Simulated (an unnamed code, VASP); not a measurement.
**Cross-check of PN between VASP and the unnamed code**

Aim: how closely do two programs agree when they are given the same cell, functional and k mesh? The cell is generated by rule, not measured, and may not be a known phase. The cell is taken from a series of runs on this material, whose earlier steps may have relaxed, scaled, displaced or heated it; both programs get it as it stands.

Main program and level: unnamed code; plane waves, with VASP 6.6.1 beside it; PBEsol.

The structure was built from a prototype and need not be the compound's stable phase.

### Step 1. Set-up

The structure is tetragonal, space group P4/nmm (No. 129). Conventional cell: a = 3.388 Å, b = 3.388 Å, c = 3.778 Å, α = 90.00°, β = 90.00°, γ = 90.00°. P has 4 N at 1.86 Å nearest. N has 4 P at 1.86 Å nearest. Farther neighbours and most contacts between anions are not listed.

### Step 2. The unnamed code: zone-centre phonons, PBEsol

The unnamed code runs on its default PAW (the set named soft_2) files.

Second derivatives magnify differences that forces hide, and they need a tight electronic threshold.

The input, input.yaml:

```yaml
crystal:
  lattice:
    - [3.3878868909, 0.0, 0.0]
    - [0.0, 3.3888155383, 0.0]
    - [0.0, 0.0, 3.7782241898]
  atoms:
    - { symbol: P, position: [0.5, 0.5, 0.2038225664] }
    - { symbol: P, position: [0.0, 0.0, 0.7961774336] }
    - { symbol: "N", position: [0.0, 0.5, 0.999934124] }
    - { symbol: "N", position: [0.5, 0.0, 6.5876e-05] }
kpoints:
  mp_grid: { grid: [12, 12, 12] }
hamiltonian:
  xc: pbesol
scf:
  occupations: { method: gaussian, width: 0.02 }
output:
  eigenvalues: true
phonons:
  method: dfpt
```

On the command line:

```bash
> dft run input.yaml --threads 4 --pin off --max-ram 7168MiB --backend cpu --events-out ev --progress --plain --runs-dir out
```

Numbers of over 12 decimals in the logs are rounded to 6 here.

What it wrote:

```text
zone centre: on kpoints.mp_grid the ground state, and the responses unless they are solved on pairs of k-points, stand on 343 of the mesh's 1728 k-points, reduced under 4 symmetry operations, with k and −k counted as one. Each operation leaves every solved displacement unchanged or reverses it
Engine: dft, aarch64-unknown-linux-gnu
Pseudopotentials: kind: paw
Pseudopotential: P, paw, valence charge 5, recommended cutoff 420 eV (normal), P.paw
Pseudopotential: N, paw, valence charge 5, recommended cutoff 420 eV (normal), N.paw
Functional definition: PBEsol
  exchange = pbesol_x
  correlation = pbesol_c
Crystal: 4 atoms, lattice volume = 43.378 Å³
Basis set: ecut = 420 eV, 825 PW (Γ), exchange–correlation on 48×48×54 points (8 copies of the dense FFT grid, shifted against one another)
Bands: 14, of which v1, the nominal top of the filled ones, is band 10 counted from 1 (9 counted from 0)
Symmetry: 8 space group operations
k-points: 343 of 1728 (irreducible under 4 space group operations, time reversal used)
Non-local potential: P, projectors of the file, l = 0: 2, l = 1: 2, l = 2: 2
Non-local potential: N, projectors of the file, l = 0: 2, l = 1: 2, l = 2: 1
PAW form: soft (Blöchl's): semilocal exchange-correlation on the pseudo side does not see the compensation charge
PAW frozen core: P, regenerated for the run's functional, and the local potential with it (the file was generated under x = pbe(κ = 0.804, μ = 0.219515), c = pbe(β = 0.066725))
PAW frozen core: N, regenerated for the run's functional, and the local potential with it (the file was generated under x = pbe(κ = 0.804, μ = 0.219515), c = pbe(β = 0.066725))
PAW one-centre angular grid: P, 110 points (default); XC on 64 Gauss nodes
PAW one-centre angular grid: N, 110 points (default); XC on 64 Gauss nodes
Initial density: superposition of atomic densities (neutral atoms: chi_scale 0, normalization atom), corrected by the library's trained network
Initial wavefunctions: pseudopotential atomic-orbital guess
Functional: x = pbesol(κ = 0.804, μ = 0.123457), c = pbesol(β = 0.046)
SCF iter   1: F=—  HF=-2236.420895 eV  |F-HF|=—  |Δ(HF+E_count)|=         —  Δρ=1.32e-2  dr2=5.98e-2  ethr=1.77e-3  ⟨swp⟩=6.4  Hψ=32210  notcnv=0
preconditioner: auto → none  [insulator: Δε(μ)=0.039 eV  Ē_g=12.620 eV  σ=0.020 eV  W_gap=0.83  n_scr=6 (ndim 8)  ℏωp=25.2 eV  f_vac=0.000  D(μ)=0.14/eV (n_scr^D=0)  ε∞_Penn≈5.0]
SCF iter   2: F=—  HF=-2236.401876 eV  |F-HF|=—  |Δ(HF+E_count)|=   1.90e-2  Δρ=3.60e-3  dr2=3.19e-3  ethr=2.99e-4  ⟨swp⟩=3.0  Hψ=11483  notcnv=0
SCF iter   3: F=—  HF=-2236.401252 eV  |F-HF|=—  |Δ(HF+E_count)|=   6.24e-4  Δρ=1.08e-3  dr2=2.10e-4  ethr=1.59e-5  ⟨swp⟩=2.9  Hψ=9331  notcnv=0
SCF iter   4: F=—  HF=-2236.401280 eV  |F-HF|=—  |Δ(HF+E_count)|=   2.80e-5  Δρ=1.66e-4  dr2=3.50e-6  ethr=1.05e-6  ⟨swp⟩=2.7  Hψ=7646  notcnv=0
SCF iter   5: F=—  HF=-2236.401282 eV  |F-HF|=—  |Δ(HF+E_count)|=   2.00e-6  Δρ=2.02e-5  dr2=1.16e-7  ethr=1.75e-8  ⟨swp⟩=2.7  Hψ=7123  notcnv=0
SCF iter   6: F=—  HF=-2236.401282 eV  |F-HF|=—  |Δ(HF+E_count)|=   9.52e-8  Δρ=2.14e-6  dr2=7.68e-10  ethr=5.80e-10  ⟨swp⟩=2.2  Hψ=7486  notcnv=0
SCF iter   7: F=—  HF=-2236.401282 eV  |F-HF|=—  |Δ(HF+E_count)|=  2.50e-10  Δρ=2.78e-7  dr2=1.10e-11  ethr=3.84e-12  ⟨swp⟩=2.2  Hψ=8030  notcnv=0
SCF iter   8: F=-2236.401282 eV  HF=-2236.401282 eV  |F-HF|=0.00e0  |Δ(HF+E_count)|=  7.73e-12  Δρ=1.76e-8  dr2=6.61e-14  ethr=1.00e-12  ⟨swp⟩=6.2  Hψ=23834  notcnv=0
SCF 1 converged in 8 iterations: F = -2236.401282 eV  dr2 = 6.61e-14
  greatest PAW one-centre occupation: 0.798 electrons in one spin orbital (limit 2), on the N atom at site 3 (counted from 0), in its partial waves of l = 0
DFPT response loops at Γ: preconditioner auto → Kerker (q_TF=auto, 2.398 Å⁻¹) (partly filled bands, converged f_vac=0.000); β = 1.00, the filter's whole step (`scf.mixing.beta` (0.50) is not read by the response loops under this deck's `scf.mixing.preconditioner`; to damp them name `kerker` or `kerker_dos`, under which they read `scf.mixing.beta`, and type it under 1.00, their step now; both keys bind the ground state too); Broyden in place of MSR1
SCF converged after 8 iterations
Free energy (F): -2236.401282 eV
Harris-Foulkes:  -2236.401282 eV  (|F-HF|=0.00e0)
Internal energy: -2236.401282 eV  (E = F + TS)
E sigma→0 (E₀):  -2236.401282 eV
Entropy (-TS):   -0.000000 eV (-0.000 meV/atom)
Fermi energy:    10.102420 eV
--- Per-component energies (eV) ---
  E_band       = 37.077345
  E_kinetic    = 411.453918
  E_local      = -604.917768  (includes V_loc(G=0)·N_el)
  E_nonlocal   = 157.150435
  E_hartree    = 201.715935
  E_xc         = -243.530633
  E_vxc        = -276.851112  (∫ρ·V_xc dr)
  E_paw        = -1352.618242  (= ΣΔE_a)
  E_vpaw       = -53.190194  (= ΣTr[D̂ρ^β])
  E_aug_tail   = 0.000195  (compensation charges beyond the density's cutoff)
  E_ewald      = -805.803511
  E_core_change = 0.148390  (= ΣΔE_core)
  E_smearing   = -0.000000  (= −TS)
  E_closure    = 0.000000  (closes the sum)
  Σ components = -2236.401282   (vs F -2236.401282, Δ=0.00e0)
--- Band table (eV; the first three rows and the last of 343) ---
  k-point 0: bands = [... 6 lower, 6.6948, 6.6964, 7.4321, 7.5190, 13.0929, 13.7274, 15.4985, 15.4987]
  k-point 1: bands = [... 6 lower, 6.6892, 6.6908, 7.3913, 7.5969, 12.8053, 13.8484, 14.8527, 14.8540]
  k-point 2: bands = [... 6 lower, 6.6728, 6.6743, 7.2823, 7.8200, 12.2192, 14.0017, 14.0972, 14.0987]
  k-point 342: bands = [... 6 lower, 5.7621, 5.7621, 8.9922, 8.9922, 16.1859, 16.1859, 17.2068, 17.2068]
--- Phonons (Γ-DFPT): 6 representative perturbations + reference, on 343 of 1728 k-points (Σ response iterations 18) ---
  k mesh reduced under 4 symmetry operations, with k and −k counted as one. Each operation leaves every solved displacement unchanged or reverses it
  ASR residual: 3.524e-6 → 0.000e0 eV/Å²; symmetrization residual: 2.530e-6 eV/Å²
  ASR residual per site (eV/Å²): 2.10e-6 2.10e-6 3.52e-6 3.52e-6
  Γ frequencies (cm⁻¹): 0.00 0.00 0.00 331.38 331.62 350.30 351.08 425.87 552.21 613.94 737.44 737.51
  non-analytic LO–TO correction: not included (Born effective charges unavailable; polar crystals: no LO–TO splitting at Γ)
```

It took 30 s on 4 threads of Arm Neoverse V1, shared host; peak memory 0.93 GiB.

The column dr2 measures how far the density is from self-consistency, as an energy; F and HF (Harris–Foulkes) agree once it is small.

[end of part 1 of 3]

[Lines on the potential files, build, host, timing and source positions are cut from VASP's logs without a mark.]

[Logs are printed without paths, hosts, clocks, repeated set-up lines and the standing remarks that a program may print on its own settings, such as how far it seeks lower states.]

[Hosts, paths, dates, database ids (printed as entryN), source tags and the programs' standing remarks are cut or masked in the printed files.]

[VASP runs that did not converge can be left out without a line of their own.]
